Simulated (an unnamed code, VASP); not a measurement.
# PtSe2 (1T PtSe2 monolayer) in two plane-wave programs

Wanted: the spread between two codes on one cell, functional and k mesh. Of the first pair: The structure shown is the start of the unnamed-code relaxation below; VASP solves that cell, so the two are compared at the walk's first step.

Program: the unnamed code. Level of theory: plane waves, with VASP 6.6.1 beside it; PBE. Results are calculated unless marked as measured.

## Step 1: The structure

The cell holds 3 atoms: 1 Pt and 2 Se. Cell: a = 3.512 Å, b = 3.512 Å, c = 15.950 Å, α = 90.0°, β = 90.0°, γ = 120.0°. As first built, before any earlier steps moved the atoms or strained the cell (in the runner's words): own sheet built from covalent radii; start for a relaxation. Vacuum lies along c.

## Step 2: unnamed code: relaxation, PBE

The unnamed code runs on its default PAW (the set named soft_2) files.

The two programs are compared at the cell with which this relaxation starts, whose forces are those of its first step.

File input.yaml:

```yaml
crystal:
  lattice:
    - [3.51232, 0.0, 0.0]
    - [-1.75616, 3.041758, 0.0]
    - [0.0, 0.0, 15.95]
  atoms:
    - { symbol: Pt, position: [0.0, 0.0, 0.5] }
    - { symbol: Se, position: [0.33333333, 0.66666667, 0.59261075] }
    - { symbol: Se, position: [0.66666667, 0.33333333, 0.40738925] }
kpoints:
  mp_grid: { grid: [6, 6, 1] }
scf:
  occupations: { method: fermi_dirac, width: 0.05 }
  max_iter: 100
hamiltonian:
  xc: pbe
relax:
  adjacent_minimum: "off"
  f_tol: 0.05
  max_steps: 40
  cell: { fix: [c, alpha, beta] }
```

Started as:

```console
> dft run input.yaml --threads 4 --pin off --max-ram 10240MiB --backend cpu --events-out ev --progress --plain --runs-dir out
```

Numbers of over 12 decimals in the logs are rounded to 6 here.

Output:

```text
Engine: dft, aarch64-unknown-linux-gnu
Pseudopotentials: kind: paw
Pseudopotential: Pt, paw, valence charge 18, recommended cutoff 420 eV (normal), Pt.paw
Pseudopotential: Se, paw, valence charge 16, recommended cutoff 420 eV (normal), Se.paw
Functional definition: PBE
  parameter kappa = 0.804
  parameter beta = 0.066725
  exchange = pbe_x(kappa = kappa, mu = beta*pi^2/3)
  correlation = pbe_c(beta = beta)
Crystal: 3 atoms, lattice volume = 170.404 Å³
Basis set: ecut = 420 eV, 3299 PW (Γ), exchange–correlation on 48×48×216 points (8 copies of the dense FFT grid, shifted against one another)
Bands: 30, of which v1, the nominal top of the filled ones, is band 25 counted from 1 (24 counted from 0)
Symmetry: 12 space group operations
Space group: P-3m1 (ITA 164), of the structure as read, at distance tolerance 5.5e-5 Å
k-points: 7 of 36
Non-local potential: Pt, projectors of the file, l = 0: 3, l = 1: 2, l = 2: 2, l = 3: 1
Non-local potential: Se, projectors of the file, l = 0: 2, l = 1: 2, l = 2: 3, l = 3: 1
PAW form: soft (Blöchl's): semilocal exchange-correlation on the pseudo side does not see the compensation charge
PAW one-centre angular grid: Pt, 590 points (default); XC on 64 Gauss nodes
PAW one-centre angular grid: Se, 590 points (default); XC on 64 Gauss nodes
Initial density: superposition of atomic densities (neutral atoms: chi_scale 0, normalization atom), corrected by the library's trained network
Initial wavefunctions: pseudopotential atomic-orbital guess
Functional: x = pbe(κ = 0.804, μ = 0.219515), c = pbe(β = 0.066725)
SCF iter   1: F=—  HF=-23462.054761 eV  |F-HF|=—  |Δ(HF+E_count)|=         —  Δρ=2.73e-3  dr2=1.08e-2  ethr=1.77e-3  ⟨swp⟩=7.7  Hψ=944  notcnv=0
preconditioner: auto → Resta (q_TF=auto, 2.224 Å⁻¹)  ε∞=3.0  [insulator: Δε(μ)=1.085 eV  Ē_g=9.380 eV  σ=0.050 eV  W_gap=1.00  n_scr=40 (ndim 8)  ℏωp=13.3 eV  f_vac=0.617  D(μ)=0.00/eV (n_scr^D=0)  ε∞_Penn≈3.0  vacuum switching on, ρ_ref=6.4e-3 e/Å³]
SCF iter   2: F=—  HF=-23462.053944 eV  |F-HF|=—  |Δ(HF+E_count)|=   8.17e-4  Δρ=1.27e-3  dr2=4.04e-3  ethr=2.17e-5  ⟨swp⟩=2.0  Hψ=368  notcnv=0  defer=1
SCF iter   3: F=—  HF=-23462.053586 eV  |F-HF|=—  |Δ(HF+E_count)|=   3.59e-4  Δρ=7.66e-4  dr2=5.01e-4  ethr=8.07e-6  ⟨swp⟩=2.0  Hψ=258  notcnv=0  defer=1
SCF iter   4: F=—  HF=-23462.053821 eV  |F-HF|=—  |Δ(HF+E_count)|=   2.36e-4  Δρ=1.29e-4  dr2=2.39e-5  ethr=1.00e-6  ⟨swp⟩=2.0  Hψ=307  notcnv=0  defer=1
SCF iter   5: F=—  HF=-23462.053796 eV  |F-HF|=—  |Δ(HF+E_count)|=   2.53e-5  Δρ=3.61e-5  dr2=2.65e-6  ethr=4.78e-8  ⟨swp⟩=2.0  Hψ=281  notcnv=0  defer=2
SCF iter   6: F=-23462.053797 eV  HF=-23462.053797 eV  |F-HF|=1.06e-7  |Δ(HF+E_count)|=   1.18e-6  Δρ=6.90e-6  dr2=6.52e-8  ethr=2.00e-10  ⟨swp⟩=4.0  Hψ=945  notcnv=0
SCF 1 converged in 6 iterations: F = -23462.053797 eV  dr2 = 6.52e-8
  greatest PAW one-centre occupation: 1.000 electrons in one spin orbital (limit 2), on the Pt atom at site 0 (counted from 0), in its partial waves of l = 0
relax step   1: F+E_penalty+E_count = -23462.05379745 eV  Δ(F+E_penalty+E_count) = +0.000e0 eV  max|allowed force component| = 3.522e-1 eV/Å  Δτ_max = 0.0000 Å  P = +1.950 GPa  Ω = 170.404 Å³  fix = [c, alpha, beta]  reactions: c -0.980 GPa  (6 SCF iters, dr2 threshold 1.00e-7 eV, accepted)
[...]
relax step   2: F+E_penalty+E_count = -23462.33530744 eV  Δ(F+E_penalty+E_count) = -2.815e-1 eV  max|allowed force component| = 3.279e-2 eV/Å  Δτ_max = 0.1307 Å  P = +0.645 GPa  Ω = 187.413 Å³  energy of the carried Pulay correction = -1.156e-3 eV  fix = [c, alpha, beta]  reactions: c -0.075 GPa  (7 SCF iters, dr2 threshold 3.00e-7 eV, accepted)
[...]
relax step   3: F+E_penalty+E_count = -23462.35701939 eV  Δ(F+E_penalty+E_count) = -2.171e-2 eV  max|allowed force component| = 2.536e-2 eV/Å  Δτ_max = 0.0376 Å  P = -0.043 GPa  Ω = 194.138 Å³  energy of the carried Pulay correction = -1.584e-3 eV  fix = [c, alpha, beta]  reactions: c -0.055 GPa  (6 SCF iters, dr2 threshold 3.00e-7 eV, accepted)
[...]
relax step   4: F+E_penalty+E_count = -23462.35892111 eV  Δ(F+E_penalty+E_count) = -1.902e-3 eV  max|allowed force component| = 2.611e-2 eV/Å  Δτ_max = 0.0000 Å  P = -0.034 GPa  Ω = 194.138 Å³  fix = [c, alpha, beta]  reactions: c -0.056 GPa  stress off target by 2.36e-2 GPa on what of the cell is left free  SCF on the basis re-selected at this cell (its energy is not comparable with the rows above)  (8 SCF iters)
basis re-selected at this cell: Δ(F+E_penalty+E_count) = -1.902e-3 eV, ΔP = +0.009 GPa vs the last step (what re-selecting the basis moved, of the pressure what is left beyond the Pulay correction that the steps carried, after the strain that the cell walked since its last selection, with what the two solves' SCF thresholds leave and, on support functions, any second-order correction that the steps lacked; it is no measure of the basis error at this ecutwfc). The dense FFT grid was sized anew with the basis: this SCF ran on 27×27×108 points, the steps before it on 24×24×108, so part of this shift can come from that change (see relax.cell in the input reference). [rest of the remark cut]
SCF converged after 8 iterations
Free energy (F): -23462.358921 eV
Harris-Foulkes:  -23462.358921 eV  (|F-HF|=2.69e-10)
Internal energy: -23462.358921 eV  (E = F + TS)
E sigma→0 (E₀):  -23462.358921 eV
Entropy (-TS):   -0.000000 eV (-0.000 meV/atom)
Fermi energy:    0.700296 eV
--- Per-component energies (eV) ---
  E_band       = -1566.531414
  E_kinetic    = 872.264475
  E_local      = -34401.933753  (includes V_loc(G=0)·N_el)
  E_nonlocal   = -990.874143
  E_hartree    = 16652.547978
  E_xc         = -469.343613
  E_vxc        = -498.024306  (∫ρ·V_xc dr)
  E_paw        = -13277.735434  (= ΣΔE_a)
  E_vpaw       = 146.941664  (= ΣTr[D̂ρ^β])
  E_aug_tail   = -0.001003  (compensation charges beyond the density's cutoff)
  E_ewald      = 8152.716573
  E_smearing   = -0.000000  (= −TS)
  E_closure    = -0.000000  (closes the sum)
  Σ components = -23462.358921   (vs F -23462.358921, Δ=0.00e0)
--- Forces (eV/Å), atoms counted from 1 ---
  atom   1  Pt     0.00000000     0.00000000     0.00000000
  atom   2  Se     0.00000000     0.00000000    -0.02610789
  atom   3  Se     0.00000000    -0.00000000     0.02610789
  max |Σ_I F_I| component: 2.31e-18 eV/Å
--- Stress (GPa, compression-positive) ---
       -0.023562       0.000000       0.000000
        0.000000      -0.023562      -0.000000
       -0.000000      -0.000000      -0.056349
  P = ⅓ Tr σ = -0.0345 GPa (-0.345 kbar)
--- Relaxed structure (3 steps of the walk, 3 accepted, 1 SCFs on fresh bases) ---
  F+E_penalty+E_count = -23462.35892111 eV   max|allowed force component| = 2.611e-2 eV/Å   (the final SCF, on the basis selected at the relaxed cell)
  cell:  # Å, volume = 194.1379 Å³
    - [3.748949, 0, 0]
    - [-1.874474, 3.246685, 0]
    - [0, 0, 15.95]
  atoms:
    - { symbol: Pt, position: [0, 0, 0.500000] }
    - { symbol: Se, position: [0.333333, 0.666667, 0.582061] }
    - { symbol: Se, position: [0.666667, 0.333333, 0.417939] }
```

Elapsed: 2.3 s, on 4 threads of Arm Neoverse V2, shared host; peak memory 0.48 GiB.

## Step 3: VASP: single point, PBE, start cell, pair 1

The same cell, functional, mesh and smearing now go to VASP, with its own data sets.

Lines of VASP's logs that name or quote its potential files are left out.

File INCAR:

```
SYSTEM = PtSe2
PREC = Accurate
ENCUT = 400
EDIFF = 1E-06
NELM = 120
ISMEAR = -1
SIGMA = 0.05
LREAL = .FALSE.
ALGO = Normal
GGA = PE
NBANDS = 17
LASPH = .TRUE.
LORBIT = 11
LWAVE = .FALSE.
LCHARG = .FALSE.
ISIF = 2
GGA_COMPAT = .FALSE.
EFERMI = MIDGAP
```

File POSCAR:

```
PtSe2
1.0
    3.5123200000      0.0000000000      0.0000000000
   -1.7561600000      3.0417580000      0.0000000000
    0.0000000000      0.0000000000     15.9500000000
Pt Se
1 2
Direct
    0.0000000000      0.0000000000      0.5000000000
    0.3333333333      0.6666666667      0.5926107210
    0.6666666667      0.3333333333      0.4073892790
```

File KPOINTS:

```
Automatic mesh
0
Gamma
6 6 1
0 0 0
```

PAW data sets: Pt and Se (PBE family, release 64).

Started as:

```console
> mpirun -np 1 vasp_std
```

Output:

```text
[banner, memory and clock lines left out]
running    1 mpi-ranks, on    1 nodes
 distrk:  each k-point on    1 cores,    1 groups
 distr:  one band on    1 cores,    1 groups

 POSCAR found type information on POSCAR PtSe
 POSCAR found :  2 types and       3 ions
 LDA part: xc-table for (Slater+PW92), standard interpolation
 POSCAR, INCAR and KPOINTS ok, starting setup
 FFT: planning ... GRIDC
 FFT: planning ... GRID_SOFT
 FFT: planning ... GRID
 WAVECAR not read
 entering main loop
       N       E                     dE             d eps       ncg     rms          rms(c)
DAV:   1     0.134989805494E+03    0.13499E+03   -0.72104E+03   238   0.812E+02
DAV:   2    -0.427105819277E+01   -0.13926E+03   -0.13476E+03   302   0.175E+02
DAV:   3    -0.146478977418E+02   -0.10377E+02   -0.98081E+01   313   0.540E+01
DAV:   4    -0.148129270332E+02   -0.16503E+00   -0.16489E+00   306   0.732E+00
DAV:   5    -0.148154910251E+02   -0.25640E-02   -0.25638E-02   305   0.915E-01    0.132E+01
DAV:   6    -0.141778679253E+02    0.63762E+00   -0.40864E+00   252   0.187E+01    0.722E+00
DAV:   7    -0.140445802904E+02    0.13329E+00   -0.11831E+00   248   0.108E+01    0.335E+00
DAV:   8    -0.139913453146E+02    0.53235E-01   -0.95974E-02   272   0.328E+00    0.687E-01
DAV:   9    -0.139896827205E+02    0.16626E-02   -0.24525E-02   273   0.122E+00    0.209E-01
DAV:  10    -0.139896518239E+02    0.30897E-04   -0.12553E-03   308   0.267E-01    0.158E-01
DAV:  11    -0.139896798189E+02   -0.27995E-04   -0.11758E-04   287   0.683E-02    0.850E-02
DAV:  12    -0.139896015696E+02    0.78249E-04   -0.31769E-04   287   0.166E-01    0.277E-02
DAV:  13    -0.139896077776E+02   -0.62080E-05   -0.38747E-05   270   0.357E-02    0.122E-02
DAV:  14    -0.139896225287E+02   -0.14751E-04   -0.11774E-05   278   0.202E-02    0.151E-02
DAV:  15    -0.139896389293E+02   -0.16401E-04   -0.42908E-06   268   0.907E-03    0.565E-03
DAV:  16    -0.139896590502E+02   -0.20121E-04   -0.22934E-06   221   0.955E-03    0.443E-03
DAV:  17    -0.139896775246E+02   -0.18474E-04   -0.15774E-06   248   0.722E-03    0.163E-03
DAV:  18    -0.139896846932E+02   -0.71686E-05   -0.18917E-07   226   0.307E-03    0.186E-03
DAV:  19    -0.139896952939E+02   -0.10601E-04   -0.49991E-07   199   0.411E-03    0.125E-03
DAV:  20    -0.139896970131E+02   -0.17191E-05   -0.55785E-08   225   0.123E-03    0.401E-04
DAV:  21    -0.139896974324E+02   -0.41937E-06   -0.17788E-08   223   0.618E-04
   1 F= -.13989697E+02 E0= -.13989690E+02  d E =-.143913E-04
```

Hardware: 1 MPI rank of Intel Xeon Platinum 8488C (Sapphire Rapids), shared host.

From OUTCAR (step 3):

```text
ion  position               nearest neighbor table
   1  0.000  0.000  0.500-   2 2.51   3 2.51   3 2.51   2 2.51   3 2.51   2 2.51
   2  0.333  0.667  0.593-   1 2.51   1 2.51   1 2.51
   3  0.667  0.333  0.407-   1 2.51   1 2.51   1 2.51

  LATTYP: Found a hexagonal cell.
 ALAT       =     3.5123200000
 C/A-ratio  =     4.5411579810

 Subroutine GETGRP returns: Found 12 space group operations
 (whereof 12 operations were pure point group operations)

The static configuration has the point symmetry D_3d.

 Found      7 irreducible k-points:

   k-points           NKPTS =      7   k-points in BZ     NKDIM =      7   number of bands    NBANDS=     17

   dimension x,y,z NGX =    24 NGY =   24 NGZ =  108
   dimension x,y,z NGXF=    48 NGYF=   48 NGZF=  216

   ENCUT  =  400.0 eV  29.40 Ry    5.42 a.u.   5.73  5.73 26.01*2*pi/ulx,y,z

   NELECT =      22.0000    total number of electrons

 k-points in reciprocal lattice and weights: Automatic mesh
   0.00000000  0.00000000  0.00000000       0.028
   0.16666667  0.00000000  0.00000000       0.167
   0.33333333  0.00000000  0.00000000       0.167
   0.50000000  0.00000000  0.00000000       0.083
   0.16666667  0.16666667  0.00000000       0.167
   0.33333333  0.16666667  0.00000000       0.333
   0.33333333  0.33333333  0.00000000       0.056

 average (electrostatic) potential at core
       1 -75.7579       2 -59.6924       3 -59.6924

 E-fermi :  -0.6446

 k-point     1 :       0.0000    0.0000    0.0000
  band No.  band energies     occupation
    ...
      7      -4.4936      2.00000
      8      -3.3966      2.00000
      9      -2.8510      2.00000
     10      -1.1289      1.99988
     11      -1.1289      1.99988
     12       1.4547      0.00000
     13       1.4547      0.00000
     14       2.8462      0.00000
     15       3.7137      0.00000
     16       4.2618      0.00000
    ...

 k-point     2 :       0.1667    0.0000    0.0000
  band No.  band energies     occupation
    ...
      7      -4.6132      2.00000
      8      -3.8417      2.00000
      9      -2.4187      2.00000
     10      -1.7198      2.00000
     11      -1.1979      1.99997
     12       0.0208      0.00000
     13       1.1121      0.00000
     14       3.5727      0.00000
     15       4.1293      0.00000
     16       4.9575      0.00000
    ...

 k-point     3 :       0.3333    0.0000    0.0000
  band No.  band energies     occupation
    ...
      7      -4.3226      2.00000
      8      -4.1503      2.00000
      9      -3.3329      2.00000
     10      -2.2804      2.00000
     11      -1.9531      2.00000
     12       0.2549      0.00000
     13       0.9935      0.00000
     14       3.4475      0.00000
     15       4.7866      0.00000
     16       5.2739      0.00000
    ...

  Total        3.6053074      3.6053065     -1.0637644      0.0000000      0.0000000      0.0000000
  in kB       33.8979515     33.8979437    -10.0017644      0.0000000      0.0000000      0.0000000
  external PRESSURE =      19.2647103 kB  Pullay stress =       0.0000000 kB

  energy-cutoff  :      400.00
  volume of cell :      170.40
      direct lattice vectors                 reciprocal lattice vectors
     3.512320000  0.000000000  0.000000000     0.284712099  0.164378626  0.000000000
    -1.756160000  3.041758000  0.000000000     0.000000000  0.328757252  0.000000000
     0.000000000  0.000000000 15.950000000     0.000000000  0.000000000  0.062695925

 POSITION                                       TOTAL-FORCE (eV/Angst)
 -----------------------------------------------------------------------------------
      0.00000      0.00000      7.97500        -0.000000      0.000000      0.000000
     -0.00000      2.02784      9.45214         0.000000     -0.000000     -0.350601
      1.75616      1.01392      6.49786         0.000000      0.000000      0.350601
 -----------------------------------------------------------------------------------
    total drift:                               -0.000000      0.000000      0.000000

  FREE ENERGIE OF THE ION-ELECTRON SYSTEM (eV)
  ---------------------------------------------------
  free  energy   TOTEN  =       -13.9896974324 eV

  energy  without entropy=      -13.9896830411  energy(sigma->0) =      -13.98969024

 total charge
# of ion       s       p       d       tot
------------------------------------------
    1        0.677   0.700   8.021   9.397
    2        1.479   2.265   0.056   3.801
    3        1.479   2.265   0.056   3.801
--------------------------------------------------
tot          3.635   5.231   8.133  16.999

[... 3 further parts left out ...]
```

The gap is read on the k-mesh alone, so it is an upper bound where the band edges lie off the mesh.

## Step 4: Comparison

Known differences besides the potentials themselves: the data sets hold 50 valence electrons in the unnamed code (on its default PAW (the set named soft_2) files) and 22 in VASP; the cutoff is 420 eV in the unnamed code and 400 eV in VASP. Total energies have different zeros and are not compared.

Forces (eV/Å; atoms numbered as in POSCAR):

```tsv
atom	unnamed code x, y, z	VASP x, y, z
Pt1	0.000, 0.000, 0.000	0.000, 0.000, 0.000
Se2	0.000, 0.000, -0.352	0.000, 0.000, -0.351
Se3	0.000, 0.000, 0.352	0.000, 0.000, 0.351
```

The forces differ by 0.8 meV/Å r.m.s., which is 0.5 % of the r.m.s. force of 0.165 eV/Å (both taken over all components). Where the cell holds vacuum, a pressure given here is an average over it and none of the material.

## Step 5: unnamed code: relaxation, PBE

This run makes the geometry at which the two programs are then compared.

The structure compared here is the end of the unnamed-code relaxation.

This is the run of step 2 again, met here at its other cell.

## Step 6: VASP: single point, PBE, cell relaxed in part, pair 2

The same cell, functional, mesh and smearing now go to VASP, with its own data sets.

Edit INCAR of step 3 so:

```diff
@@ -2,3 +2,3 @@
 PREC = Accurate
-ENCUT = 400
+ENCUT = 500
 EDIFF = 1E-06
```

File POSCAR:

```
PtSe2
1.0
    3.7489485252      0.0000000000      0.0000000000
   -1.8744742626      3.2466846603      0.0000000000
    0.0000000000      0.0000000000     15.9500000000
Pt Se
1 2
Direct
    0.0000000000      0.0000000000      0.5000000000
    0.3333333333      0.6666666667      0.5820614904
    0.6666666667      0.3333333333      0.4179385096
```

KPOINTS is that of step 3.

Started as:

```console
> mpirun -np 1 vasp_std
```

Output:

```text
[... set-up lines as in an earlier step ...]
 entering main loop
       N       E                     dE             d eps       ncg     rms          rms(c)
DAV:   1     0.150993604306E+03    0.15099E+03   -0.81319E+03   238   0.978E+02
DAV:   2    -0.200623739056E+01   -0.15300E+03   -0.14690E+03   312   0.178E+02
DAV:   3    -0.149097942353E+02   -0.12904E+02   -0.12827E+02   279   0.610E+01
DAV:   4    -0.151444126275E+02   -0.23462E+00   -0.23432E+00   313   0.909E+00
[...]
DAV:  19    -0.142949884753E+02   -0.15180E-05   -0.25087E-08   243   0.101E-03    0.496E-04
DAV:  20    -0.142949903687E+02   -0.18935E-05   -0.71430E-08   206   0.114E-03    0.222E-04
DAV:  21    -0.142949904193E+02   -0.50558E-07   -0.17513E-09   250   0.216E-04
   1 F= -.14294990E+02 E0= -.14294990E+02  d E =-.533513E-07
```

OUTCAR, selected parts (step 6):

```text
  Total       -0.0516355     -0.0516355     -0.0874746      0.0000000      0.0000000      0.0000000
  in kB       -0.4261361     -0.4261361     -0.7219091      0.0000000      0.0000000      0.0000000
  external PRESSURE =      -0.5247271 kB  Pullay stress =       0.0000000 kB

 POSITION                                       TOTAL-FORCE (eV/Angst)
 -----------------------------------------------------------------------------------
      0.00000      0.00000      7.97500         0.000000      0.000000     -0.000000
     -0.00000      2.16446      9.28388        -0.000000     -0.000000     -0.028748
      1.87447      1.08223      6.66612         0.000000      0.000000      0.028748
 -----------------------------------------------------------------------------------
    total drift:                               -0.000000     -0.000000     -0.000000

  FREE ENERGIE OF THE ION-ELECTRON SYSTEM (eV)
  ---------------------------------------------------
  free  energy   TOTEN  =       -14.2949904193 eV

  energy  without entropy=      -14.2949903660  energy(sigma->0) =      -14.29499039

[... 1 part as in an earlier step ...]

[... 2 further parts left out ...]
[key lines of the parts left out:]
E-fermi :  -1.4278
```

(Continued in part 2 of 2.)

[Lines on the potential files, build, host, timing and source positions are cut from VASP's logs without a mark.]

[Logs are printed without paths, hosts, clocks, repeated set-up lines and the standing remarks that a program may print on its own settings, such as how far it seeks lower states.]

[Hosts, paths, dates, database ids (printed as entryN), source tags and the programs' standing remarks are cut or masked in the printed files.]

[VASP runs that did not converge can be left out without a line of their own.]
